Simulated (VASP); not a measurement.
**YNiI with PBEsol: from relaxation to properties**

What structure does YNiI take at this level, and what are its properties? The steps: relaxing cell and atoms (PBEsol), second relaxation, single point with fields (PBEsol), bands along the symmetry lines (PBEsol), density of states (PBEsol), volume scan with PBEsol, fit for PBEsol, elastic tensor by finite strains (PBEsol) and independent-particle dielectric function (PBEsol). The cell is invented: other elements were put on sites of a known structure type. It may not be a known or stable phase.

Method: PBEsol, spin-polarised from a ferromagnetic start (one magnetic atom a cell); plane waves and PAW (Y_sv, Ni, I); invented cell, in VASP 6.6.1.

This is a report of a sequence of runs, with most program output left out.

## 1. The structure

Before any relaxation, the start is as follows. Symmetry: P-6m2, No. 187, hexagonal system. Conventional cell: a = 4.560 Å, b = 4.560 Å, c = 4.694 Å, α = 90.00°, β = 90.00°, γ = 120.00°. Nearest to Y lie 6 Ni at 3.53 Å and 6 I at 3.53 Å. Nearest to Ni lie 3 I at 2.63 Å. Nearest to I lie 3 Ni at 2.63 Å and 6 Y at 3.53 Å. Farther neighbours and most contacts between anions are not listed.

## 2. Relaxing cell and atoms (PBEsol)

The start need not lie at this functional's minimum. ISIF = 3 frees volume, shape and positions, and EDIFFG sets the threshold on forces and stress at which the search stops. PBEsol restores the gradient expansion of exchange and is tuned for the cells of solids.

The input, INCAR:

```
SYSTEM = YNiI
PREC = Accurate
ENCUT = 400
EDIFF = 1E-06
NELM = 100
ISMEAR = 0
SIGMA = 0.05
LREAL = .FALSE.
ALGO = Normal
GGA = PS
ISPIN = 2
MAGMOM = 0 1 0
LMAXMIX = 4
LORBIT = 11
LWAVE = .FALSE.
LCHARG = .FALSE.
IBRION = 2
NSW = 60
ISIF = 3
EDIFFG = -0.01
```

The input, POSCAR:

```
YNiI
1.0
    4.5597633400      0.0000000000      0.0000000000
   -2.2798816700      3.9488708900      0.0000000000
    0.0000000000      0.0000000000      4.6941196200
Y Ni I
1 1 1
Direct
    0.0000000000      0.0000000000      0.0000000000
    0.3333333300      0.6666666700      0.5000000000
    0.6666666700      0.3333333300      0.5000000000
```

The input, KPOINTS:

```
Automatic mesh
0
Gamma
6 6 5
0 0 0
```

The projector-augmented-wave data sets are Y_sv, Ni and I (PBE family, release 64).

Launch:

```
$ mpirun -np 1 vasp_std
```

Wall time 10 min (1 MPI rank of AMD EPYC 7R43, shared host); peak memory 0.26 GiB.

The moments of the start collapse, so the state is non-magnetic; other starts or orders were not tried. The k-mesh is coarse for a metal. LASPH is off, so gradient terms of the non-spherical density inside the spheres are left out; for open d or f shells this can shift gaps and moments. The PAW data sets were made with PBE, which is usual practice but a small mismatch for other functionals. After so large a change of volume the plane waves of the start cell no longer fit, so the final stress carries a basis-set error. The run keeps the 12 symmetry operations of its start, so it cannot find a distortion of lower symmetry.

Step by step:

```csv
step,energy less that of the first step (eV),largest force (eV/Å),pressure (GPa),volume (Å³)
1,0.0000,0.0000,-12.43,84.52
2,-1.1523,0.0000,2.70,60.51
3,-1.1673,0.0000,-0.14,62.32
4,-1.2197,0.0000,0.15,61.63
5,-1.2571,0.0000,0.87,60.57
6,-1.2600,0.0000,1.35,60.13
7,-1.2620,0.0000,-1.26,62.05
8,-1.2650,0.0000,0.04,61.21
9,-1.2649,0.0000,-0.29,61.33
10,-1.2650,0.0000,-0.35,61.28
11,-1.2650,0.0000,-0.28,61.25
12,-1.2660,0.0000,-0.26,61.27
13,-1.2664,0.0000,-0.26,61.28
14,-1.2663,0.0000,-0.39,61.31
15,-1.2665,0.0000,-0.33,61.30
16,-1.2664,0.0000,0.52,60.73
17,-1.2668,0.0000,0.04,61.01
```

```csv
cell as run,before,after,change
a (Å),4.560,4.278,-6.2 %
b (Å),4.560,4.278,-6.2 %
c (Å),4.694,3.850,-18.0 %
volume (Å³/atom),28.17,20.34,-27.8 %
```

The relaxed structure:

```cif
data_structure
_symmetry_space_group_name_H-M 'P 1'
_symmetry_Int_Tables_number 1
_cell_length_a 4.2780
_cell_length_b 4.2780
_cell_length_c 3.8496
_cell_angle_alpha 90.000
_cell_angle_beta 90.000
_cell_angle_gamma 120.000
_cell_volume 61.01
loop_
_atom_site_label
_atom_site_type_symbol
_atom_site_fract_x
_atom_site_fract_y
_atom_site_fract_z
_atom_site_occupancy
Y1 Y 0.00000 0.00000 0.00000 1
Ni2 Ni 0.33333 0.66667 0.50000 1
I3 I 0.66667 0.33333 0.50000 1
```

Numbers from this step:

```
electrons                       : 28
bands                           : 19
irreducible k-points            : 21
symmetry operations             : 12
free energy (TOTEN)             : -15.82 eV
energy at zero smearing         : -15.82 eV
Fermi energy                    : 8.675 eV
pressure                        : 0.03703 GPa
metallic                        : yes
SCF cycles over all ionic steps : 152
```

The spin moment in the PAW sphere vanishes on all atoms.

It ends with forces that vanish by symmetry and a pressure of 0.04 GPa.

## 3. Second relaxation

The basis stayed that of the start cell while the cell moved. A rerun from the cell reached resets it; the error of the finite cutoff stays. The mesh changes with the cell too.

INCAR is that of step 2.

The input, POSCAR:

```
YNiI
1.0
    4.2780054948      0.0000000000      0.0000000000
   -2.1390027474      3.7048614379      0.0000000000
    0.0000000000      0.0000000000      3.8495835943
Y Ni I
1 1 1
Direct
    0.0000000000      0.0000000000      0.0000000000
    0.3333333300      0.6666666700      0.5000000000
    0.6666666700      0.3333333300      0.5000000000
```

The input, KPOINTS:

```
Automatic mesh
0
Gamma
6 6 6
0 0 0
```

Launch:

```
$ mpirun -np 1 vasp_std
```

Run time: 2 min. Hardware: 1 MPI rank; peak memory 0.17 GiB.

Step by step:

```csv
step,energy less that of the first step (eV),largest force (eV/Å),pressure (GPa),volume (Å³)
1,0.0000,0.0000,-0.28,61.01
2,-0.0002,0.0000,0.17,60.70
3,-0.0002,0.0000,0.04,60.80
```

```csv
"conventional cell, symmetrised",before,after,change
a (Å),4.278,4.273,-0.1 %
b (Å),4.278,4.273,-0.1 %
c (Å),3.850,3.846,-0.1 %
volume (Å³/atom),20.34,20.27,-0.4 %
```

The relaxed structure:

```cif
data_structure
_symmetry_space_group_name_H-M 'P 1'
_symmetry_Int_Tables_number 1
_cell_length_a 4.2727
_cell_length_b 4.2727
_cell_length_c 3.8455
_cell_angle_alpha 90.000
_cell_angle_beta 90.000
_cell_angle_gamma 120.000
_cell_volume 60.80
loop_
_atom_site_label
_atom_site_type_symbol
_atom_site_fract_x
_atom_site_fract_y
_atom_site_fract_z
_atom_site_occupancy
Y1 Y 0.00000 0.00000 0.00000 1
Ni2 Ni 0.33333 0.66667 0.50000 1
I3 I 0.66667 0.33333 0.50000 1
```

This step gave:

| Item | Value |
| --- | --- |
| irreducible k-points | 28 |
| free energy (TOTEN) | -15.81 eV |
| energy at zero smearing | -15.81 eV |
| Fermi energy | 8.736 eV |
| pressure | 0.04000 GPa |
| SCF cycles over all ionic steps | 31 |

It ends with forces that vanish by symmetry and a pressure of 0.04 GPa.

## 4. Single point with fields (PBEsol)

A single point on the relaxed cell gives a clean self-consistent state, with density, ELF and potential written out.

Edit INCAR of step 3 so:

```diff
@@ -15,6 +15,5 @@
 LWAVE = .FALSE.
-LCHARG = .FALSE.
-IBRION = 2
-NSW = 60
-ISIF = 3
-EDIFFG = -0.01
+LCHARG = .TRUE.
+ISIF = 2
+LELF = .TRUE.
+LVHAR = .TRUE.
```

The input, POSCAR:

```
YNiI
1.0
    4.2726828823      0.0000000000      0.0000000000
   -2.1363414412      3.7002519203      0.0000000000
    0.0000000000      0.0000000000      3.8455087570
Y Ni I
1 1 1
Direct
    0.0000000000      0.0000000000      0.0000000000
    0.3333333300      0.6666666700      0.5000000000
    0.6666666700      0.3333333300      0.5000000000
```

KPOINTS is that of step 3.

Launch:

```
$ mpirun -np 1 vasp_std
```

The job ended after 55 s (1 MPI rank; peak memory 0.17 GiB).

With spin, VASP writes an ELF for each channel.

This step gave:

- SCF cycles: 15
- pressure: 0.02187 GPa

Valence electrons inside each PAW sphere by angular momentum. Sphere charges, by row:

```csv
atom,s (e),p (e),d (e),f (e),tot (e)
Y1,2.171,6.256,1.117,0.042,9.585
Ni2,0.419,0.45,8.54,0,9.408
I3,1.485,2.679,0.205,0,4.37
```

ELF of up spins in the ab plane at fractional z = 0.500, with atoms of Ni and I within 0.2 Å of it. It is the smooth field of the valence electrons, not physical close to the nuclei.

Ten even steps from '_' (0.00) to '@' (0.81), each cell a mean:
```
--------------------------::
--------::::..::::--------::
------::..____..::----------
==--::..______..::--==++++++
==::..________::--++##%%####
++::..______..--**%%@@@@@@%%
++::..____..::**@@@@@@@@@@@@
++::::::::--**@@@@%%%%@@@@@@
++--::::--++%%@@%%**##@@@@%%
==------++%%@@@@##**##@@@@##
------==**%%@@@@%%%%@@@@%%++
------==**%%@@@@@@@@@@%%++==
::::--==**%%@@@@@@@@##++----
::::--==++**######**++----::
```
Columns run along a (4.3 Å), rows up along b (4.3 Å). Atoms in or near the plane, at fractional coordinates: Ni at (0.33, 0.67), I at (0.67, 0.33).

ELF of down spins in the ab plane at fractional z = 0.500, with atoms of Ni and I within 0.2 Å of it. It is the smooth field of the valence electrons, not physical close to the nuclei.

Ten even steps from '0' (0.00) to '9' (0.81), each cell a mean:
```
33333333333332
33332212233332
33321001233333
43210001234555
42100002357877
52100013689998
52100126999999
52222369988999
53223589867998
43335899767997
33346899889985
33346899999854
22346899997533
22345677765332
```
Columns run along a (4.3 Å), rows up along b (4.3 Å). Atoms in or near the plane, at fractional coordinates: Ni at (0.33, 0.67), I at (0.67, 0.33).

Electrostatic potential energy in the ab plane at fractional z = 0.500, with atoms of Ni and I within 0.2 Å of it. With pseudopotentials it is smooth inside the atoms' cores, unlike the true potential.

Values in eV, 14 rows by 14 columns, each cell a mean:
```
   1    1    1    0   -2   -5   -8   -7   -4   -1    0    1    1    1
   1    1    0   -2   -8  -16  -19  -13   -6   -1    1    1    1    1
   1    0   -2  -11  -32  -54  -51  -23   -8   -1    0    0    0    0
  -1   -2  -10  -36  -76  -91  -71  -25   -7   -1   -1   -1   -2   -1
  -3   -6  -22  -65  -98  -94  -60  -16   -5   -3   -5   -7   -6   -4
  -6   -9  -30  -67  -83  -61  -27   -8   -7  -15  -27  -32  -23  -10
  -7  -10  -23  -41  -41  -22  -10   -8  -23  -51  -67  -66  -45  -18
  -6   -6  -10  -12   -9   -6   -7  -30  -65  -91  -96  -88  -57  -20
  -3   -2   -3   -3   -2   -5  -16  -60  -90 -101 -101  -89  -50  -14
  -1    0    0    0   -2   -8  -35  -81  -99 -101  -97  -72  -28   -6
   0    1    1    0   -2  -12  -43  -81  -95  -93  -74  -40  -10   -2
   1    1    1    0   -3  -12  -37  -65  -72  -61  -35  -11   -3    0
   1    1    1    0   -3   -7  -18  -30  -29  -18   -7   -2    0    1
   1    1    1    0   -1   -5   -7   -9   -8   -4   -1    0    1    1
```
Columns run along a (4.3 Å; values clipped at the 3rd and 97th percentile), rows up along b (4.3 Å). Atoms in or near the plane, at fractional coordinates: Ni at (0.33, 0.67), I at (0.67, 0.33).

In this run the pressure is 0.02 GPa, small enough to go on.

## 5. Bands along the symmetry lines (PBEsol)

The mesh alone shows little of the dispersion and can miss band extrema, so KPOINTS_OPT adds a path through the symmetry points after the self-consistent cycle.

Edit INCAR of step 4 so:

```diff
@@ -15,5 +15,2 @@
 LWAVE = .FALSE.
-LCHARG = .TRUE.
-ISIF = 2
-LELF = .TRUE.
-LVHAR = .TRUE.
+LCHARG = .FALSE.
```

POSCAR is that of step 4.

KPOINTS is that of step 4.

The input, KPOINTS_OPT:

```
Line mode
16
Line-mode
Reciprocal
  0.00000000   0.00000000   0.00000000 GAMMA
  0.50000000   0.00000000   0.00000000 M

  0.50000000   0.00000000   0.00000000 M
  0.33333333   0.33333333   0.00000000 K

  0.33333333   0.33333333   0.00000000 K
  0.00000000   0.00000000   0.00000000 GAMMA

  0.00000000   0.00000000   0.00000000 GAMMA
  0.00000000   0.00000000   0.50000000 A

  0.00000000   0.00000000   0.50000000 A
  0.50000000   0.00000000   0.50000000 L

  0.50000000   0.00000000   0.50000000 L
  0.33333333   0.33333333   0.50000000 H

  0.33333333   0.33333333   0.50000000 H
  0.00000000   0.00000000   0.50000000 A

  0.50000000   0.00000000   0.50000000 L
  0.50000000   0.00000000   0.00000000 M

  0.33333333   0.33333333   0.00000000 K
  0.33333333   0.33333333   0.50000000 H
```

Launch:

```
$ mpirun -np 1 vasp_std
```

The job ended after 2.9 min (1 MPI rank; peak memory 0.2 GiB).

Spin-orbit coupling is off here; with elements this heavy it splits and shifts levels by tenths of an eV or more.

Both spin channels agree. Electronic bands along the path, in eV, zero at the Fermi level; # counts the bands kept:

```csv
point,#6,#7,#8,#9,#10,#11,#12
Γ,-2.31,-2.02,-1.70,-1.70,-0.05,1.87,1.87
0.47 of the way,-2.39,-2.12,-2.01,-1.05,0.62,1.17,1.69
M,-2.49,-2.45,-1.67,-1.01,1.73,1.89,1.92
0.53 of the way,-2.43,-2.36,-1.59,-0.44,0.65,0.99,1.57
K,-2.46,-2.28,-1.45,0.16,0.20,0.83,0.87
0.47 of the way,-2.36,-2.23,-2.01,-0.48,0.35,1.45,1.46
Γ,-2.31,-2.02,-1.70,-1.70,-0.05,1.87,1.87
0.47 of the way,-2.27,-1.53,-1.53,-1.23,0.34,0.34,0.78
A,-1.78,-1.11,-1.11,-0.03,-0.03,0.41,0.87
0.47 of the way,-2.52,-2.18,-1.69,-0.85,0.31,1.31,1.83
L,-2.48,-2.31,-1.70,-1.52,0.70,2.33,2.86
0.47 of the way,-2.65,-2.07,-1.71,-1.46,1.03,2.39,2.61
H,-2.59,-1.95,-1.72,-1.31,1.67,1.87,3.03
0.47 of the way,-2.36,-2.35,-1.70,-1.22,0.53,1.65,2.57
A,-1.78,-1.11,-1.11,-0.03,-0.03,0.41,0.87
jump to L,-2.48,-2.31,-1.70,-1.52,0.70,2.33,2.86
0.47 of the way,-2.44,-2.42,-1.90,-0.71,0.29,1.99,2.40
M,-2.49,-2.45,-1.67,-1.01,1.73,1.89,1.92
jump to K,-2.46,-2.28,-1.45,0.16,0.20,0.83,0.87
0.47 of the way,-2.48,-2.43,-1.81,-0.59,1.41,1.48,2.41
H,-2.59,-1.95,-1.72,-1.31,1.67,1.87,3.03
```

Of the projections kept (Y, Ni, I), the largest for each band there; the rest of the weight can lie on other orbitals:

```csv
point,#6,#7,#8,#9,#10,#11,#12
Γ,Ni 0.97,Y 0.44,Ni 0.81,Ni 0.81,Ni 0.64,Y 0.42,Y 0.42
M,Ni 0.92,Ni 0.93,Ni 0.89,Ni 0.67,Y 0.66,Y 0.61,Y 0.77
K,Ni 0.97,Ni 0.97,Ni 0.87,Y 0.77,Y 0.44,Y 0.78,Y 0.75
Γ,Ni 0.97,Y 0.44,Ni 0.81,Ni 0.81,Ni 0.64,Y 0.42,Y 0.42
A,Ni 0.98,Ni 0.75,Ni 0.75,Y 0.50,Y 0.50,Ni 0.48,Y 0.65
L,Ni 0.95,Ni 0.75,Ni 0.98,Ni 0.64,Ni 0.43,Y 0.93,Y 0.86
```

There is no gap at this level.

## 6. Density of states (PBEsol)

Here the states are counted by energy and projected on the atoms. The mesh is finer than in the run before.

Edit INCAR of step 5 so:

```diff
@@ -5,3 +5,3 @@
 NELM = 100
-ISMEAR = 0
+ISMEAR = -5
 SIGMA = 0.05
@@ -16 +16,2 @@
 LCHARG = .FALSE.
+NEDOS = 2001
```

POSCAR is that of step 5.

The input, KPOINTS:

```
Automatic mesh
0
Gamma
9 9 9
0 0 0
```

Launch:

```
$ mpirun -np 1 vasp_std
```

Elapsed: 1.7 min, on 1 MPI rank; peak memory 0.22 GiB.

With tetrahedra the forces and stress of a metal are not exact derivatives of the energy.

This step gave:

- SCF cycles: 16
- irreducible k-points: 60
- free energy (TOTEN): -15.82 eV
- Fermi energy: 8.765 eV
- pressure: 0.06455 GPa
- DOS at the Fermi level: 0.06846 states/eV/cell

The density of states has structure finer than the step of the table below, so its rows give means over 0.5 eV, whole bins alone (the curve runs from -12.0 to 1.55 eV). Peaks (eV: height): total -6.62: 14.6, -2.59: 19.3, -2.51: 14.2, -2.38: 13.4; Ni d -2.59: 15.1, -2.51: 11.2, -2.38: 10.7, -1.93: 6.45; Y d -2.59: 0.753, -0.69: 0.666, 0.60: 1.09, 1.21: 1.48; I p -8.02: 1.42, -6.62: 6.59.

States under -12.0 eV and over 1.6 eV are left out; both spin channels agree and are summed. Density of states against energy, zero at the Fermi level; means over each step; values in states/eV/cell:

```csv
energy (eV),total,Ni d,Y d,I p
-9.0,0,0,0,0
-8.5,0.499,0.0138,0.00951,0.172
-8.0,2.20,0.0862,0.0718,0.796
-7.5,1.39,0.0794,0.0400,0.530
-7.0,2.37,0.153,0.0808,0.986
-6.5,3.92,0.360,0.161,1.75
-6.0,0.651,0.0416,0.0357,0.285
-5.5,0.932,0.0752,0.0629,0.426
-5.0,0.241,0.0126,0.0104,0.118
-4.5,0.00142,0,5.0e-6,7.5e-4
-4.0,0,0,0,0
-3.5,0.697,0.409,0.0541,0.00535
-3.0,2.95,1.93,0.179,0.0123
-2.5,10.7,8.34,0.412,0.0768
-2.0,5.11,4.00,0.199,0.143
-1.5,1.13,0.682,0.0945,0.0455
-1.0,1.56,0.475,0.316,0.0355
-0.5,1.85,0.524,0.440,0.0602
0.0,0.396,0.111,0.111,0.0154
0.5,2.80,0.497,0.843,0.106
1.0,2.71,0.322,1.07,0.107
```

The finer mesh and the other smearing move the Fermi level by +0.03 eV from the 6×6×6 run, a small shift, which tests the Fermi level alone. Of the states within 0.3 eV of the Fermi level, the largest shares in the PAW spheres are Y d 28 % and Ni d 27 %. The rest lies in smaller channels or between the spheres.

## 7. Volume scan with PBEsol, volume scale 0.94

An equation of state needs energies on both sides of the minimum, all on one mesh and cutoff.

Edit INCAR of step 6 so:

```diff
@@ -5,3 +5,3 @@
 NELM = 100
-ISMEAR = -5
+ISMEAR = 0
 SIGMA = 0.05
@@ -16,2 +16,2 @@
 LCHARG = .FALSE.
-NEDOS = 2001
+ISIF = 2
```

The input, POSCAR:

```
YNiI
1.0
    4.1854607984      0.0000000000      0.0000000000
   -2.0927303993      3.6247153799      0.0000000000
    0.0000000000      0.0000000000      3.7670069593
Y Ni I
1 1 1
Direct
    0.0000000000      0.0000000000      0.0000000000
    0.3333333300      0.6666666700      0.5000000000
    0.6666666700      0.3333333300      0.5000000000
```

The input, KPOINTS:

```
Automatic mesh
0
Gamma
6 6 6
0 0 0
```

Launch:

```
$ mpirun -np 1 vasp_std
```

Wall time 49 s (1 MPI rank); peak memory 0.17 GiB.

The scan keeps the cell's shape and the fractional positions fixed.

Numbers from this step:

```yaml
scf_cycles: 15
irreducible_k_points: 28
free_energy_toten: -15.74 eV
energy_at_zero_smearing: -15.74 eV
fermi_energy: 9.433 eV
pressure: 6.367 GPa
```

The pressure here is 6.37 GPa.

## 8. Volume scan with PBEsol, volume scale 0.96

INCAR is that of step 7.

The input, POSCAR:

```
YNiI
1.0
    4.2149368456      0.0000000000      0.0000000000
   -2.1074684229      3.6502423856      0.0000000000
    0.0000000000      0.0000000000      3.7935360514
Y Ni I
1 1 1
Direct
    0.0000000000      0.0000000000      0.0000000000
    0.3333333300      0.6666666700      0.5000000000
    0.6666666700      0.3333333300      0.5000000000
```

KPOINTS is that of step 7.

Launch:

```
$ mpirun -np 1 vasp_std
```

Wall time 47 s (1 MPI rank); peak memory 0.17 GiB.

Numbers from this step:

* free energy (TOTEN): -15.78 eV
* energy at zero smearing: -15.78 eV
* Fermi energy: 9.191 eV
* pressure: 3.985 GPa

The pressure falls from 6.37 to 3.98 GPa.

The run ends at a pressure of 3.98 GPa.

## 9. Volume scan with PBEsol, volume scale 0.98

INCAR is that of step 8.

The input, POSCAR:

```
YNiI
1.0
    4.2440062942      0.0000000000      0.0000000000
   -2.1220031472      3.6754172665      0.0000000000
    0.0000000000      0.0000000000      3.8196991957
Y Ni I
1 1 1
Direct
    0.0000000000      0.0000000000      0.0000000000
    0.3333333300      0.6666666700      0.5000000000
    0.6666666700      0.3333333300      0.5000000000
```

KPOINTS is that of step 8.

Launch:

```
$ mpirun -np 1 vasp_std
```

The job ended after 46 s (1 MPI rank; peak memory 0.17 GiB).

The pressure falls from 3.98 to 1.88 GPa.

The run ends at a pressure of 1.88 GPa.

## 10. Volume scan with PBEsol, volume scale 1

INCAR is that of step 9.

The input, POSCAR:

```
YNiI
1.0
    4.2726828823      0.0000000000      0.0000000000
   -2.1363414412      3.7002519203      0.0000000000
    0.0000000000      0.0000000000      3.8455087570
Y Ni I
1 1 1
Direct
    0.0000000000      0.0000000000      0.0000000000
    0.3333333300      0.6666666700      0.5000000000
    0.6666666700      0.3333333300      0.5000000000
```

KPOINTS is that of step 9.

Launch:

```
$ mpirun -np 1 vasp_std
```

It took 45 s on 1 MPI rank; peak memory 0.17 GiB.

The pressure falls from 1.88 to 0.02 GPa.

The run ends at a pressure of 0.02 GPa.

## 11. Volume scan with PBEsol, volume scale 1.02

INCAR is that of step 10.

The input, POSCAR:

```
YNiI
1.0
    4.3009796201      0.0000000000      0.0000000000
   -2.1504898101      3.7247576141      0.0000000000
    0.0000000000      0.0000000000      3.8709764446
Y Ni I
1 1 1
Direct
    0.0000000000      0.0000000000      0.0000000000
    0.3333333300      0.6666666700      0.5000000000
    0.6666666700      0.3333333300      0.5000000000
```

KPOINTS is that of step 10.

Launch:

```
$ mpirun -np 1 vasp_std
```

Elapsed: 51 s, on 1 MPI rank; peak memory 0.17 GiB.

The pressure falls from 0.02 to -1.63 GPa.

The run ends at a pressure of -1.63 GPa.

## 12. Volume scan with PBEsol, volume scale 1.04

INCAR is that of step 11.

The input, POSCAR:

```
YNiI
1.0
    4.3289088417      0.0000000000      0.0000000000
   -2.1644544209      3.7489450296      0.0000000000
    0.0000000000      0.0000000000      3.8961133596
Y Ni I
1 1 1
Direct
    0.0000000000      0.0000000000      0.0000000000
    0.3333333300      0.6666666700      0.5000000000
    0.6666666700      0.3333333300      0.5000000000
```

KPOINTS is that of step 11.

Launch:

```
$ mpirun -np 1 vasp_std
```

Wall time 48 s (1 MPI rank); peak memory 0.17 GiB.

The pressure falls from -1.63 to -3.09 GPa.

The run ends at a pressure of -3.09 GPa.

## 13. Volume scan with PBEsol, volume scale 1.06

A prediction first. A parabola through the 6 pressures of evenly scaled cells so far, P = 0.01 -88.0 t +235 t² GPa with t = ln(V/V₁) and V₁ the volume at scale 1, gives -4.32 GPa at t = +0.0583.

INCAR is that of step 12.

The input, POSCAR:

```
YNiI
1.0
    4.3564822529      0.0000000000      0.0000000000
   -2.1782411265      3.7728243041      0.0000000000
    0.0000000000      0.0000000000      3.9209300374
Y Ni I
1 1 1
Direct
    0.0000000000      0.0000000000      0.0000000000
    0.3333333300      0.6666666700      0.5000000000
    0.6666666700      0.3333333300      0.5000000000
```

KPOINTS is that of step 12.

Launch:

```
$ mpirun -np 1 vasp_std
```

Wall time 47 s (1 MPI rank); peak memory 0.17 GiB.

The pressure falls from -3.09 to -4.38 GPa. The parabola predicted -4.32 GPa, +0.07 GPa off.

[end of part 1 of 2]

[Lines on the potential files, build, host, timing and source positions are cut from VASP's logs without a mark.]

[Logs are printed without paths, hosts, clocks, repeated set-up lines and the standing remarks that a program may print on its own settings, such as how far it seeks lower states.]

[Hosts, paths, dates, database ids (printed as entryN), source tags and the programs' standing remarks are cut or masked in the printed files.]

[A measured line is paired with the nearest computed mode of its activity, which favours agreement.]

[In band tables of VASP the shares of atoms and orbitals are scaled to a sum of 1 inside the atoms' spheres.]
